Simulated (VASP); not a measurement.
Level of theory: PBEsol GGA, VASP's PBE PAW potentials (set 64) (plane waves; VASP).

VASP ran on this input.

### POSCAR
```
BAs
1.0
  3.3806411221   0.0000000000   0.0000000000
  0.0000000000   3.3806411221   0.0000000000
  0.0000000000   0.0000000000   4.7731255199
B As
2 2
Direct
  0.0000000000   1.0000000000   0.0000000000
  0.5000000000   0.5000000000   0.5000000000
  0.5000000000   0.0000000000   0.2500000000
  0.0000000000   0.5000000000   0.7500000000
```

### KPOINTS
```
Automatic mesh
0
G
 7 7 5
0 0 0
```

INCAR:
```
ALGO = Normal
EDIFF = 1E-6
EDIFFG = -0.01
ENCUT = 620
GGA = PS
IBRION = 2
ISIF = 3
ISMEAR = 0
LASPH = .TRUE.
LATTICE_CONSTRAINTS = .FALSE. .FALSE. .TRUE.
LCHARG = .FALSE.
LMAXMIX = 4
LREAL = .FALSE.
LWAVE = .FALSE.
NELM = 100
NSW = 30
PREC = Accurate
SIGMA = 0.05
SYSTEM = BAs
```

POTCAR, in this order: B As (PBE.64 set). Program: vasp_std.

Output of the run:

**OSZICAR**
```
       N       E                     dE             d eps       ncg     rms          rms(c)
DAV:   1     0.522665175590E+02    0.52267E+02   -0.78085E+03   720   0.136E+03
DAV:   2    -0.217475917023E+02   -0.74014E+02   -0.68269E+02   928   0.187E+02
DAV:   3    -0.255732519251E+02   -0.38257E+01   -0.37816E+01   972   0.443E+01
DAV:   4    -0.256187908690E+02   -0.45539E-01   -0.45404E-01   880   0.473E+00
DAV:   5    -0.256197320047E+02   -0.94114E-03   -0.94089E-03   896   0.571E-01    0.684E+00
DAV:   6    -0.245576454803E+02    0.10621E+01   -0.20426E+00   876   0.852E+00    0.345E+00
DAV:   7    -0.244240306708E+02    0.13361E+00   -0.35374E-01  1000   0.361E+00    0.124E+00
DAV:   8    -0.244053839549E+02    0.18647E-01   -0.33275E-02   852   0.129E+00    0.163E-01
DAV:   9    -0.244055370238E+02   -0.15307E-03   -0.14458E-03   896   0.295E-01    0.678E-02
DAV:  10    -0.244056539538E+02   -0.11693E-03   -0.35736E-04   880   0.116E-01    0.248E-02
DAV:  11    -0.244056559326E+02   -0.19788E-05   -0.41580E-05   968   0.480E-02    0.140E-02
DAV:  12    -0.244056553627E+02    0.56997E-06   -0.30974E-06   860   0.120E-02
   1 F= -.24405655E+02 E0= -.24405655E+02  d E =-.244057E+02
```

**OUTCAR**
```
------------------------ aborting loop because EDIFF is reached ----------------------------------------
  FORCE on cell =-STRESS in cart. coord.  units (eV):
  Direction    XX          YY          ZZ          XY          YZ          ZX
  --------------------------------------------------------------------------------------
  Total       -0.0442538     -0.0442538      0.0301483      0.0000000     -0.0000000      0.0000000
  in kB       -1.2997517     -1.2997517      0.8854677      0.0000000     -0.0000000      0.0000000
  external PRESSURE =      -0.5713452 kB  Pullay stress =       0.0000000 kB
  volume of cell :       54.55
      direct lattice vectors                 reciprocal lattice vectors
     3.380641122  0.000000000  0.000000000     0.295801880  0.000000000  0.000000000
     0.000000000  3.380641122  0.000000000     0.000000000  0.295801880  0.000000000
     0.000000000  0.000000000  4.773125520     0.000000000  0.000000000  0.209506328
  FREE ENERGIE OF THE ION-ELECTRON SYSTEM (eV)
  ---------------------------------------------------
  free  energy   TOTEN  =       -24.4056553627 eV

  energy  without entropy=      -24.4056553627  energy(sigma->0) =      -24.40565536

 reached required accuracy - stopping structural energy minimisation
```
(Selected blocks of OUTCAR.)

**OUTCAR**
```
 val. band max:        6.0453226012   @ k =   0.0000   0.0000   0.0000

 cond. band min:       7.0974048136   @ k =   0.0000   0.0000   0.2000


 Fermi energy:         6.2921466945

 k-point     1 :       0.0000    0.0000    0.0000
  band No.  band energies     occupation
      1      -9.3942      2.00000
      2      -5.1955      2.00000
      3      -2.4838      2.00000
      4       1.9223      2.00000
      5       1.9223      2.00000
      6       6.0298      2.00000
      7       6.0298      2.00000
      8       6.0453      2.00000
      9       7.3340      0.00000
     10       7.3615      0.00000
     11       9.2687      0.00000
     12       9.2770      0.00000

 k-point     2 :       0.1429    0.0000    0.0000
  band No.  band energies     occupation
      1      -9.1709      2.00000
      2      -5.1575      2.00000
      3      -2.3433      2.00000
      4       0.8920      2.00000
      5       2.1212      2.00000
      6       4.5046      2.00000
      7       5.0865      2.00000
      8       5.8806      2.00000
      9       7.5513      0.00000
     10       9.0693      0.00000
     11       9.5168      0.00000
     12       9.5502      0.00000

 k-point     3 :       0.2857    0.0000    0.0000
  band No.  band energies     occupation
      1      -8.5143      2.00000
      2      -5.3426      2.00000
      3      -1.9959      2.00000
      4      -0.0939      2.00000
      5       2.1992      2.00000
      6       2.6934      2.00000
      7       3.3145      2.00000
      8       5.3822      2.00000
      9       8.1393      0.00000
     10       9.9235      0.00000
     11      10.2281      0.00000
     12      11.0292      0.00000

 k-point     4 :       0.4286    0.0000    0.0000
  band No.  band energies     occupation
      1      -7.4816      2.00000
      2      -6.2545      2.00000
      3      -1.2557      2.00000
      4       0.1923      2.00000
      5       0.3361      2.00000
      6       1.6193      2.00000
...
```

The compound is BAs in the zinc blende structure. This is a bulk cell without vacuum, standing for a film held at an in-plane strain of +0 % and +0 %. Its c is slightly shorter than √2 a, so it isn't exactly cubic, and the valence band top at Γ, threefold in the cubic crystal without spin–orbit coupling, is slightly split. The four-atom cell also folds the Brillouin zone: the conduction band minimum listed at (0, 0, 0.2) lies near X of the two-atom primitive cell, not near Γ. Both band edges are read on the k-mesh only.
